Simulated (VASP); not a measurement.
These are PBE GGA, VASP's PBE PAW potentials (set 64) (plane waves; VASP 6.6.1) values and carry that method's errors.

VASP ran on this input.

**KPOINTS**
```
Automatic mesh
0
Gamma
1 1 1
0 0 0
```

### POSCAR
```
C62N
7.1465550
  1.0000000222   0.0000000000   0.0000000000
  0.0000000000   1.0000000222   0.0000000000
  0.0000000000   0.0000000000   1.0000000222
C N
62 1
Cartesian
  0.4987936902   0.9990712828   0.9982854219
  0.6272256688   0.1267926836   0.1260355303
  0.7502972895   0.2505079686   0.9990465086
  0.8747303062   0.3747996561   0.1247618387
  0.7502838664   0.9998208482   0.2498374203
  0.8749092597   0.1253494534   0.3742593707
  0.9998325775   0.0000869813   0.9994423775
  0.1255961044   0.1251908945   0.1245384813
  0.2490923874   0.2489062361   0.9983728829
  0.3798293080   0.3758301885   0.1276439730
  0.5011049734   0.4999815475   0.9996976736
  0.6266473922   0.6244342507   0.1246065098
  0.7501017727   0.7514746271   0.9977218070
  0.8755388387   0.8751047155   0.1240783130
  0.2490800958   0.9991154049   0.2481483608
  0.3800034031   0.1286132595   0.3751003290
  0.4906854640   0.2379052281   0.2369271292
  0.7608345211   0.5110785915   0.2352039973
  0.8728184896   0.6223943133   0.3739738419
  0.5012560005   0.0006102159   0.4991735686
  0.6268984732   0.1253620264   0.6238080276
  0.7612543063   0.2358656703   0.5106245580
  0.8731531484   0.3745678687   0.6220048217
  0.7501953708   0.9983955667   0.7508512125
  0.8756429781   0.1247130289   0.8745019231
  0.0010210208   0.5004554595   0.9982669227
  0.1264281903   0.6247738638   0.1252007222
  0.2497665422   0.7499760470   0.9999751186
  0.3755888057   0.8744320605   0.1252257315
  0.9995621769   0.2506926429   0.2500234695
  0.1254749649   0.3750934928   0.3743838904
  0.2517048647   0.4990703685   0.2519025660
  0.3764547739   0.6246873130   0.3785839603
  0.5015910532   0.7487846967   0.2513920153
  0.6256021839   0.8750397904   0.3743538024
  0.0011941001   0.9989546025   0.4997827564
  0.1266648558   0.1259297226   0.6241258609
  0.2518080579   0.2527665808   0.4982988089
  0.3765175498   0.3794334940   0.6238140844
  0.6216574842   0.6245902360   0.6237583697
  0.7479560695   0.7485657360   0.4980710644
  0.8746862745   0.8739233386   0.6242729414
  0.2498634203   0.0007632107   0.7492282162
  0.3756916008   0.1260361678   0.8736014486
  0.5016822376   0.2522864946   0.7479644954
  0.6255968712   0.3751027402   0.8742757271
  0.7479372166   0.4987895775   0.7477199355
  0.8746281424   0.6249676971   0.8732011622
  0.0006193923   0.7505551248   0.2485235586
  0.1260322706   0.8752857563   0.3745486850
  0.9986788280   0.4990297957   0.4983880486
  0.1241061424   0.6250905896   0.6243576440
  0.2484000601   0.7515561190   0.5006706333
  0.3751685759   0.8762794498   0.6245171290
  0.0008122022   0.2491825043   0.7500257342
  0.1259887916   0.3752589073   0.8746506240
  0.2483273343   0.5014574424   0.7507630739
  0.3751171558   0.6252734331   0.8754402387
  0.4981278644   0.7515480330   0.7507580438
  0.6258602957   0.8753374774   0.8746725502
  0.9991051465   0.7497862599   0.7490407162
  0.1252840026   0.8751620412   0.8744195475
  0.4889974925   0.5113399497   0.5104116157
```

### INCAR
```
! general
SYSTEM     = C62N
PREC       = Normal
ENCUT      = 400
LREAL      = Auto
LASPH      = .TRUE.
ISYM       = 0
NELECT     = 252.0

! electronic loop
EDIFF      = 1E-6
NELM       = 100
NELMIN     = 4
ALGO       = Fast

! smearing
ISMEAR     = 0
SIGMA      = 0.05

! functional
GGA        = PE

! spin
ISPIN      = 2
MAGMOM     = 63*0.0317
NUPDOWN    = 2

! output
LWAVE      = .TRUE.
LCHARG     = .FALSE.
LORBIT     = 11

! other
LHYPERFINE = .TRUE.
```

POTCAR, in this order: C N (PBE.64 set). Program: vasp_gam. Read from the step before: WAVECAR.

At this cut-off the stress carries a Pulay error, which pulls relaxed volumes low. The cell is charged, with a uniform compensating background, which shifts its energy and pressure. NUPDOWN holds the cell in a triplet, which needn't be the defect's ground state.  The supercell is sampled at Γ alone, which is coarse: total energies, pressure and levels can be off, energies of defects by several tenths of an eV.

Task: Estimate the energy per atom (σ→0), pressure.

Result: 
```
Quantity                        Value
---------------------  --------------
energy per atom (σ→0)  -9077 meV/atom
pressure                    -8.19 GPa
```

**OSZICAR**
```
       N       E                     dE             d eps       ncg     rms          rms(c)
DAV:   1    -0.571832422445E+03   -0.57183E+03   -0.47557E-04   888   0.344E-02    0.593E-02
RMM:   2    -0.571832375058E+03    0.47387E-04   -0.27083E-04   705   0.291E-02    0.572E-02
RMM:   3    -0.571832378832E+03   -0.37738E-05   -0.65865E-05   696   0.189E-02    0.197E-02
RMM:   4    -0.571832376778E+03    0.20539E-05   -0.11995E-05   641   0.692E-03    0.406E-03
RMM:   5    -0.571832377236E+03   -0.45777E-06   -0.26842E-06   515   0.358E-03
   1 F= -.57183238E+03 E0= -.57183226E+03  d E =-.230068E-03  mag=     2.0000
```

The cell is a supercell with a defect, built from C (diamond): N_C-vac_C, charge +1.
